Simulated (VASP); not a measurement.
Data:

Zr has the hexagonal space group P6₃/mmc (No. 194), the hcp (Mg type) structure, Pearson symbol hP2. Conventional cell: a = b = 3.1795 Å, c = 5.1253 Å, α = β = 90.00°, γ = 120.00°. Zr on 2c has 12 Zr at 3.152–3.180 Å (anticuboctahedral). (Neighbours: up to the widest gap in distance over summed covalent radii, below 1.35, at either atom.)

Computed with PBEsol GGA, VASP's PBE PAW potentials (set 64) (plane waves; VASP). Settings: 480 eV cut-off, 12×12×8 Γ-centred mesh, first-order Methfessel-Paxton smearing of 0.10 eV, potentials Zr_sv.

Each relaxation starts from this cell; other phases were not tried. The starting cell is not fully relaxed at this level: it is under 0.50 GPa of compression in the plane and 0.30 GPa of tension along c. The changes below therefore include the release of this stress, and the shifts in c/a are not the effect of pressure alone.

Task: The cell is relaxed at 2 GPa. What happens?

Result: The volume per atom goes from 22.44 to 22.05 Å³ (-1.7 %), and the cell becomes a = b = 3.1707 Å, c = 5.0654 Å, α = β = 90.00°, γ = 120.00°, space group P6_3/mmc.

Task: The cell is relaxed at 5 GPa. What happens?

Result: The volume per atom goes from 22.44 to 21.45 Å³ (-4.4 %), and the cell becomes a = 3.1389 Å, b = 3.1389 Å, c = 5.0277 Å, α = 90.00°, β = 90.00°, γ = 120.00°, space group P6_3/mmc.

Failed runs are left out, and for metals the shear rows, which the mesh's noise covers.

The compound is Zr in the hcp structure.
